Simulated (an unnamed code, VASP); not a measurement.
**NiS2 in VASP and in the unnamed code**

```
Ni S
1.0
     3.48668    0.00000    0.00000
    -1.74334    3.01956    0.00000
     0.00000    0.00000   21.79362
Ni S
1 2
Direct
  0.00000 0.00000 0.25574
  0.33333 0.66667 0.30499
  0.33333 0.66667 0.20648
```

Alike in both runs: task single point; functional PBE; dispersion D3(BJ); k mesh 12 × 12 × 1; occupations gaussian, width 0.1 eV; no spin polarisation.

|  | VASP | unnamed code |
| --- | --- | --- |
| version | VASP 6.6.1 | unnamed code |
| potentials or method | VASP PAW PBE potentials, release 64 (Ni, S) | scalar-relativistic, plane waves, PAW |
| plane-wave cutoff (eV) | 520 | 420 |
| valence electrons in the cell | 22 | 30 |

```tsv
	VASP	unnamed code	unnamed code less VASP
gap on the k mesh at the Fermi level (eV)	none	none	-
rms of the force components (eV/Å)	0.066	0.002	-0.0640
```

Atom by atom the forces differ by 0.064 eV/Å (rms over components). A gap of «none» marks a metal or a gap that the smearing closes. The functional is the same, so the differences come from potentials, cutoffs and numerics. The two sets of potentials don't hold the same shells in valence.

Caveats: the run has no spin polarisation. Spin polarisation is off, so any magnetic state and its effect on volume and gap are missing.

Run times:

- unnamed code: 5.9 s of wall time on 1 thread of an Arm Neoverse V2, started by `dft run input.yaml --threads 1 --pin off --max-ram 3072MiB --backend cpu --events-out ev --progress --plain --runs-dir out`.

Each run was timed once on a shared host, so it is rough. A run may also have computed things that aren't shown. The unnamed code was a development build. These times show the scale of the cost.
